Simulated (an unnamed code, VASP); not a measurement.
## Cross-check of Sb2Se3 (Sb2Se3 quintuple layer monolayer) between VASP and the unnamed code

Wanted: the spread between two codes on one cell, functional and k mesh. Of the first pair: The structure shown is the start of the unnamed-code relaxation below; VASP solves that cell, so the two are compared at the walk's first step.

Main program and level: unnamed code; plane waves, with VASP 6.6.1 beside it; PBE with D3(BJ).

### 1. Set-up

The cell holds 5 atoms: 3 Se and 2 Sb. Cell: a = 4.070 Å, b = 4.070 Å, c = 45.400 Å, α = 90.0°, β = 90.0°, γ = 120.0°. Vacuum lies along c.

### 2. The unnamed code: relaxation, PBE with D3(BJ)

The unnamed code runs on its default PAW (the set named soft_2) files.

The two programs are compared at the cell with which this relaxation starts, whose forces are those of its first step.

The input, input.yaml:

```yaml
crystal:
  lattice:
    - [4.07, 0.0, 0.0]
    - [-2.035, 3.5247233934, 0.0]
    - [0.0, 0.0, 45.4000000022]
  atoms:
    - { symbol: Se, position: [0.3333333333, 0.6666666667, 0.4207048458] }
    - { symbol: Sb, position: [0.6666666667, 0.3333333333, 0.4570484581] }
    - { symbol: Se, position: [0.0, 0.0, 0.5] }
    - { symbol: Sb, position: [0.3333333333, 0.6666666667, 0.5429515419] }
    - { symbol: Se, position: [0.6666666667, 0.3333333333, 0.5792951542] }
  periodic: [true, true, false]
kpoints:
  mp_grid: { grid: [12, 12, 1] }
hamiltonian:
  xc: pbe
  dispersion: d3bj
scf:
  occupations: { method: fermi_dirac, width: 0.05 }
  convergence: { dr2_threshold: 1.0e-09 }
relax:
  f_tol: 0.004
  max_steps: 90
  cell: {}
output:
  write_potential: true
  write_density: true
  volumetric_format: npy
```

Command:

```bash
$ dft run input.yaml --threads 2 --pin off --max-ram 3072MiB --backend cpu --events-out ev --progress --plain --runs-dir out
```

Numbers of over 12 decimals in the logs are rounded to 6 here.

Log:

```text
Warning: relax.cell: scf.convergence.dr2_threshold = 1e-9 eV is looser than the 1.69010275792e-10 eV advised for a relaxation that steers and ends on the stress (1e-10 eV for each atom of the cell: 5, times the square of relax.cell.stress_2d_tol = 0.05 N/m over 17.2 Å (the atoms' height at the walk's start and 5 Å past either face), 2.907e-2 GPa, over a crystal's default 0.05). What an SCF threshold leaves in a stress goes as its square root, and in the free energy as the threshold itself, and one threshold admits the most on a small cell: [figures from the program's tests cut] Set scf.convergence.dr2_threshold to 1.69010275792e-10 eV or tighter. [rest of the remark cut]
Engine: dft, aarch64-unknown-linux-gnu
Pseudopotentials: kind: paw
Pseudopotential: Se, paw, valence charge 16, recommended cutoff 420 eV (normal), Se.paw
Pseudopotential: Sb, paw, valence charge 15, recommended cutoff 420 eV (normal), Sb.paw
Functional definition: PBE
  parameter kappa = 0.804
  parameter beta = 0.066725
  exchange = pbe_x(kappa = kappa, mu = beta*pi^2/3)
  correlation = pbe_c(beta = beta)
Crystal: 5 atoms, lattice volume = 651.291 Å³
Basis set: ecut = 420 eV, 12691 PW (Γ), exchange–correlation on 60×60×640 points (8 copies of the dense FFT grid, shifted against one another)
Bands: 47, of which v1, the nominal top of the filled ones, is band 39 counted from 1 (38 counted from 0)
Symmetry: 12 space group operations
Space group: P-3m1 (ITA 164), of the structure as read, at distance tolerance 8.7e-5 Å
k-points: 19 of 144
Non-local potential: Se, projectors of the file, l = 0: 2, l = 1: 2, l = 2: 3, l = 3: 1
Non-local potential: Sb, projectors of the file, l = 0: 2, l = 1: 2, l = 2: 2, l = 3: 2
PAW form: soft (Blöchl's): semilocal exchange-correlation on the pseudo side does not see the compensation charge
PAW one-centre angular grid: Se, 590 points (default); XC on 64 Gauss nodes
PAW one-centre angular grid: Sb, 590 points (default); XC on 64 Gauss nodes
Initial density: superposition of atomic densities (neutral atoms: chi_scale 0, normalization atom), corrected by the library's trained network
Initial wavefunctions: pseudopotential atomic-orbital guess
Functional: x = pbe(κ = 0.804, μ = 0.219515), c = pbe(β = 0.066725)
SCF iter   1: F=—  HF=-29378.967559 eV  |F-HF|=—  |Δ(HF+E_count)|=         —  Δρ=5.57e-4  dr2=3.85e-3  ethr=1.77e-3  ⟨swp⟩=17.6  Hψ=5273  notcnv=0  defer=7
preconditioner: auto → Resta (q_TF=auto, 1.915 Å⁻¹)  ε∞=1.8  [insulator: Δε(μ)=0.743 eV  Ē_g=8.746 eV  σ=0.050 eV  W_gap=1.00  n_scr=92 (ndim 8)  ℏωp=7.7 eV  f_vac=0.764  D(μ)=0.00/eV (n_scr^D=0)  ε∞_Penn≈1.8  vacuum switching on, ρ_ref=5.5e-3 e/Å³]
SCF iter   2: F=—  HF=-29378.965459 eV  |F-HF|=—  |Δ(HF+E_count)|=   2.10e-3  Δρ=4.53e-4  dr2=1.02e-2  ethr=4.93e-6  ⟨swp⟩=4.4  Hψ=2219  notcnv=0  defer=27
SCF iter   3: F=—  HF=-29378.964800 eV  |F-HF|=—  |Δ(HF+E_count)|=   6.59e-4  Δρ=2.79e-4  dr2=1.67e-3  ethr=4.93e-6  ⟨swp⟩=2.0  Hψ=1029  notcnv=0  defer=27
SCF iter   4: F=—  HF=-29378.964934 eV  |F-HF|=—  |Δ(HF+E_count)|=   1.33e-4  Δρ=9.90e-5  dr2=1.00e-4  ethr=2.14e-6  ⟨swp⟩=1.9  Hψ=958  notcnv=0  defer=27
SCF iter   5: F=—  HF=-29378.965024 eV  |F-HF|=—  |Δ(HF+E_count)|=   9.05e-5  Δρ=3.26e-5  dr2=9.50e-6  ethr=1.28e-7  ⟨swp⟩=3.2  Hψ=1380  notcnv=0  defer=27
SCF iter   6: F=—  HF=-29378.965027 eV  |F-HF|=—  |Δ(HF+E_count)|=   2.81e-6  Δρ=1.07e-5  dr2=1.70e-6  ethr=1.22e-8  ⟨swp⟩=3.4  Hψ=1570  notcnv=0  defer=27
SCF iter   7: F=—  HF=-29378.965068 eV  |F-HF|=—  |Δ(HF+E_count)|=   4.12e-5  Δρ=2.77e-6  dr2=1.20e-7  ethr=2.18e-9  ⟨swp⟩=2.6  Hψ=1482  notcnv=0  defer=27
SCF iter   8: F=—  HF=-29378.965068 eV  |F-HF|=—  |Δ(HF+E_count)|=   2.33e-7  Δρ=1.14e-6  dr2=1.07e-8  ethr=1.54e-10  ⟨swp⟩=3.1  Hψ=1554  notcnv=0  defer=27
SCF iter   9: F=-29378.965068 eV  HF=-29378.965068 eV  |F-HF|=2.99e-9  |Δ(HF+E_count)|=   4.32e-8  Δρ=3.87e-7  dr2=8.88e-10  ethr=1.28e-12  ⟨swp⟩=9.9  Hψ=7064  notcnv=0
SCF 1 converged in 9 iterations: F = -29378.965068 eV  dr2 = 8.88e-10
  greatest PAW one-centre occupation: 1.000 electrons in one spin orbital (limit 2), on the Se atom at site 4 (counted from 0), in its partial waves of l = 2
relax step   1: F+E_penalty+E_count = -29378.96506841 eV  Δ(F+E_penalty+E_count) = +0.000e0 eV  max|allowed force component| = 7.887e-1 eV/Å  Δτ_max = 0.0000 Å  P = -3.604 N/m  Ω = 651.291 Å³  fix = [c, alpha, beta]  reactions: c -0.000 N/m  (9 SCF iters, accepted)
[...]
relax step   5: F+E_penalty+E_count = -29379.11999211 eV  Δ(F+E_penalty+E_count) = -7.546e-5 eV  max|allowed force component| = 3.624e-4 eV/Å  Δτ_max = 0.0029 Å  P = -0.001 N/m  Ω = 631.409 Å³  energy of the carried Pulay correction = +5.221e-4 eV  fix = [c, alpha, beta]  reactions: c -0.000 N/m  (7 SCF iters, accepted)
[...]
relax step   6: F+E_penalty+E_count = -29379.11942170 eV  Δ(F+E_penalty+E_count) = +5.704e-4 eV  max|allowed force component| = 2.739e-4 eV/Å  Δτ_max = 0.0000 Å  P = +0.002 N/m  Ω = 631.409 Å³  fix = [c, alpha, beta]  reactions: c +0.000 N/m  stress off target by 2.27e-3 N/m on what of the cell is left free  SCF on the basis re-selected at this cell (its energy is not comparable with the rows above)  (6 SCF iters)
basis re-selected at this cell: Δ(F+E_penalty+E_count) = +5.704e-4 eV, ΔP = +0.003 N/m vs the last step (what re-selecting the basis moved, of the pressure what is left beyond the Pulay correction that the steps carried, after the strain that the cell walked since its last selection, with what the two solves' SCF thresholds leave and, on support functions, any second-order correction that the steps lacked; it is no measure of the basis error at this ecutwfc). The dense FFT grid was sized anew with the basis: this SCF ran on 27×27×320 points, the steps before it on 30×30×320, so part of this shift can come from that change (see relax.cell in the input reference). [rest of the remark cut]
SCF converged after 6 iterations
Free energy (F): -29379.119422 eV
Harris-Foulkes:  -29379.119422 eV  (|F-HF|=1.24e-10)
Internal energy: -29379.119309 eV  (E = F + TS)
E sigma→0 (E₀):  -29379.119365 eV
Entropy (-TS):   -0.000113 eV (-0.023 meV/atom)
Fermi energy:    -5.033983 eV
--- Per-component energies (eV) ---
  E_band       = -2582.307985
  E_kinetic    = 766.685691
  E_local      = -343928.599935  (includes V_loc(G=0)·N_el)
  E_nonlocal   = -1064.597831
  E_hartree    = 171228.098041
  E_xc         = -589.271096
  E_vxc        = -486.324097  (∫ρ·V_xc dr)
  E_paw        = -14881.002532  (= ΣΔE_a)
  E_vpaw       = -325.664733  (= ΣTr[D̂ρ^β])
  E_aug_tail   = -0.001777  (compensation charges beyond the density's cutoff)
  E_ewald      = 159091.213877
  E_disp       = -1.643745  (pairwise vdW)
  E_smearing   = -0.000113  (= −TS)
  E_closure    = 0.000000  (closes the sum)
  Σ components = -29379.119422   (vs F -29379.119422, Δ=0.00e0)
--- Forces (eV/Å), atoms counted from 1 ---
  atom   1  Se    -0.00000000    -0.00000000     0.00027390
  atom   2  Sb     0.00000000     0.00000000    -0.00010286
  atom   3  Se     0.00000000     0.00000000     0.00000000
  atom   4  Sb     0.00000000    -0.00000000     0.00010286
  atom   5  Se    -0.00000000     0.00000000    -0.00027390
  max |Σ_I F_I| component: 9.25e-18 eV/Å
--- 2D stress c σ (N/m, compression-positive) ---
        0.002272      -0.000000      -0.000000
        0.000000       0.002272       0.000000
       -0.000000       0.000000       0.000000
  P = ½ c Tr σ = 0.0023 N/m
--- Band table (eV; the first three rows and the last of 19) ---
  k-point 0: bands = [... 35 lower, -6.5916, -6.5916, -6.4744, -5.7062, -4.8092, -3.8400, -3.8400, -2.9468, ... 4 higher]
  k-point 1: bands = [... 35 lower, -7.0391, -6.5301, -6.0334, -5.4384, -4.4173, -3.9625, -3.7210, -2.9530, ... 4 higher]
  k-point 2: bands = [... 35 lower, -7.2995, -6.5080, -5.9363, -5.5450, -4.1030, -3.4663, -3.3535, -2.8610, ... 4 higher]
  k-point 18: bands = [... 35 lower, -8.3296, -7.4047, -6.0370, -6.0370, -3.6416, -2.7085, -2.7085, -1.4552, ... 4 higher]
  the weakly bound empty levels are not read free of the cell's end (no_gap_told)
--- Relaxed structure (5 steps of the walk, 5 accepted, 1 SCFs on fresh bases) ---
  F+E_penalty+E_count = -29379.11942170 eV   max|allowed force component| = 2.739e-4 eV/Å   (the final SCF, on the basis selected at the relaxed cell)
  cell:  # Å, volume = 631.4086 Å³
    - [4.007394, 0, 0]
    - [-2.003697, 3.470505, 0]
    - [0, 0, 45.4000000022]
  atoms:
    - { symbol: Se, position: [0.333333, 0.666667, 0.424097] }
    - { symbol: Sb, position: [0.666667, 0.333333, 0.458563] }
    - { symbol: Se, position: [0, 0, 0.5] }
    - { symbol: Sb, position: [0.333333, 0.666667, 0.541437] }
    - { symbol: Se, position: [0.666667, 0.333333, 0.575903] }
```

The job ended after 87 s (2 threads of Arm Neoverse V2, shared host; peak memory 1.1 GiB).

The column dr2 measures how far the density is from self-consistency, as an energy; F and HF (Harris–Foulkes) agree once it is small.

### 3. VASP: single point, PBE with D3(BJ), start cell, pair 1

The same cell, functional, mesh and smearing now go to VASP, with its own data sets.

Lines of VASP's logs that name or quote its potential files are left out.

The input, INCAR:

```
SYSTEM = Sb2Se3
PREC = Accurate
ENCUT = 400
EDIFF = 1E-06
NELM = 120
ISMEAR = -1
SIGMA = 0.05
LREAL = .FALSE.
ALGO = Normal
GGA = PE
IVDW = 12
NBANDS = 20
LORBIT = 11
LWAVE = .FALSE.
LCHARG = .FALSE.
ISIF = 2
LDIPOL = .TRUE.
IDIPOL = 3
DIPOL = 0.5 0.5 0.5
LVHAR = .TRUE.
LASPH = .TRUE.
GGA_COMPAT = .FALSE.
EFERMI = MIDGAP
NELMDL = -8
KPAR = 2
```

The input, POSCAR:

```
Sb2Se3
1.0
    4.0700000000      0.0000000000      0.0000000000
   -2.0350000000      3.5247230000      0.0000000000
    0.0000000000      0.0000000000     45.4000000000
Se Sb
3 2
Direct
    0.3333333807      0.6666667612      0.4207048458
    0.0000000473      0.0000000946      0.5000000000
    0.6666667140      0.3333334279      0.5792951542
    0.6666667140      0.3333334279      0.4570484581
    0.3333333807      0.6666667612      0.5429515419
```

The input, KPOINTS:

```
Automatic mesh
0
Gamma
12 12 1
0 0 0
```

The projector-augmented-wave data sets are Se and Sb (PBE family, release 64).

Command:

```bash
$ mpirun -np 2 vasp_std
```

Log:

```text
[banner, memory and clock lines left out]
running    2 mpi-ranks, on    1 nodes
 distrk:  each k-point on    1 cores,    2 groups
 distr:  one band on    1 cores,    1 groups

 POSCAR found type information on POSCAR SeSb
 POSCAR found :  2 types and       5 ions
 LDA part: xc-table for (Slater+PW92), standard interpolation
 POSCAR, INCAR and KPOINTS ok, starting setup
 FFT: planning ... GRIDC
 FFT: planning ... GRID_SOFT
 FFT: planning ... GRID
 WAVECAR not read
 entering main loop
       N       E                     dE             d eps       ncg     rms          rms(c)
DAV:   1     0.203766323798E+03    0.20377E+03   -0.68377E+03   768   0.755E+02
DAV:   2     0.143495694308E+02   -0.18942E+03   -0.18343E+03  1172   0.149E+02
DAV:   3    -0.192021750134E+02   -0.33552E+02   -0.32991E+02   920   0.732E+01
DAV:   4    -0.206003518073E+02   -0.13982E+01   -0.13854E+01   968   0.188E+01
DAV:   5    -0.206324312892E+02   -0.32079E-01   -0.31960E-01  1024   0.275E+00
DAV:   6    -0.206330709875E+02   -0.63970E-03   -0.63881E-03   936   0.413E-01
DAV:   7    -0.206330958326E+02   -0.24845E-04   -0.24845E-04  1124   0.695E-02
DAV:   8    -0.206330961536E+02   -0.32100E-06   -0.32071E-06   840   0.587E-03    0.532E+00
DAV:   9    -0.199998509951E+02    0.63325E+00   -0.19368E+00   760   0.592E+00    0.354E+00
DAV:  11    -0.200023283892E+02   -0.14396E-02   -0.75242E-02   840   0.160E+00    0.513E-01
DAV:  12    -0.200030046351E+02   -0.67625E-03   -0.10930E-02   820   0.566E-01    0.281E-01
DAV:  13    -0.200033201884E+02   -0.31555E-03   -0.98079E-04   860   0.195E-01    0.107E-01
DAV:  14    -0.200033615852E+02   -0.41397E-04   -0.52379E-04   884   0.133E-01    0.222E-02
DAV:  15    -0.200033838510E+02   -0.22266E-04   -0.87261E-05   844   0.560E-02    0.143E-02
DAV:  16    -0.200034072445E+02   -0.23393E-04   -0.14378E-05   864   0.234E-02    0.487E-03
DAV:  17    -0.200034214941E+02   -0.14250E-04   -0.21669E-06   700   0.893E-03    0.275E-03
DAV:  18    -0.200034365425E+02   -0.15048E-04   -0.45200E-07   608   0.350E-03    0.120E-03
DAV:  19    -0.200034446076E+02   -0.80651E-05   -0.14464E-07   488   0.200E-03    0.634E-04
DAV:  20    -0.200034674381E+02   -0.22831E-04   -0.11581E-06   664   0.291E-03    0.656E-04
DAV:  21    -0.200034688218E+02   -0.13837E-05   -0.27432E-08   524   0.837E-04    0.537E-04
DAV:  22    -0.200034714317E+02   -0.26099E-05   -0.44765E-08   504   0.763E-04    0.134E-04
DAV:  23    -0.200034721801E+02   -0.74838E-06   -0.11231E-08   412   0.434E-04
   1 F= -.21550148E+02 E0= -.21550133E+02  d E =-.306966E-04
```

(Part 1 of 2 ends here.)

[Lines on the potential files, build, host, timing and source positions are cut from VASP's logs without a mark.]

[Logs are printed without paths, hosts, clocks, repeated set-up lines and the standing remarks that a program may print on its own settings, such as how far it seeks lower states.]

[Hosts, paths, dates, database ids (printed as entryN), source tags and the programs' standing remarks are cut or masked in the printed files.]

[VASP runs that did not converge can be left out without a line of their own.]
